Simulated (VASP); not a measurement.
Set up this calculation in VASP 6.6.1, as the native input.

```yaml
Task: single point
Functional: PBEsol
Dispersion: D3(BJ)
Potentials_or_basis: VASP PAW PBE potentials, release 64 (S, Mo_sv, Se)
Cutoff: 520 eV
k_mesh: 12 × 12 × 1
Occupations: gaussian, width 0.04 eV
Spin: no spin polarisation
Dipole_correction: yes
Further_INCAR_settings: ALGO = Normal; EDIFF = 1e-07; NBANDS = 20
```

The structure of MoSeS lies in POSCAR:

```
MoSeS
1.0
    3.1167683036      0.0000000000      0.0000000000
   -1.5583841518      2.6992005287      0.0000000000
    0.0000000000      0.0000000000     24.5200000000
S Mo Se
1 1 1
Direct
    0.0000000000      0.0000000000      0.5530254517
    0.3333333333      0.6666666667      0.6160672822
    0.0000000000      0.0000000000      0.6865228268
```

The cell was built by a generator and needn't be a form met in nature.

The input as run:

INCAR

```
PREC = Accurate
ENCUT = 520
EDIFF = 1E-7
ISMEAR = 0
SIGMA = 0.04
LREAL = F
LASPH = T
NELM = 100
ALGO = Normal
ISIF = 2
LWAVE = F
LCHARG = T
LDIPOL = T
IDIPOL = 3
DIPOL = 0.5 0.5 0.619
GGA = PS
IVDW = 12
LELF = T
LVHAR = T
LVACPOTAV = T
NBANDS = 20
```

KPOINTS

```
Automatic mesh
0
Gamma
  12 12 1
```

Potentials or basis: VASP PAW PBE potentials, release 64 (S, Mo_sv, Se).

Launch:

```console
$ cat potpaw_PBE.64/S/POTCAR potpaw_PBE.64/Mo_sv/POTCAR potpaw_PBE.64/Se/POTCAR > POTCAR
$ mpirun -np 1 vasp_std > vasp.out
```

Results of the run:

```json
{"Largest force": "0.119 eV/Å", "Band gap on the k mesh": "1.63 eV, indirect (least direct gap 2.03 eV)", "Dispersion energy per atom": "-0.280 eV", "Ionisation potential of the upper face": "5.20 eV"}
```

Caveat: the PAW data sets were made with another functional, which shifts forces and pressure a little.

Wall time 110 s on 1 thread of Intel(R) Xeon(R) Platinum 8488C (Sapphire Rapids), with other jobs on the host, peak memory 0.36 GiB.
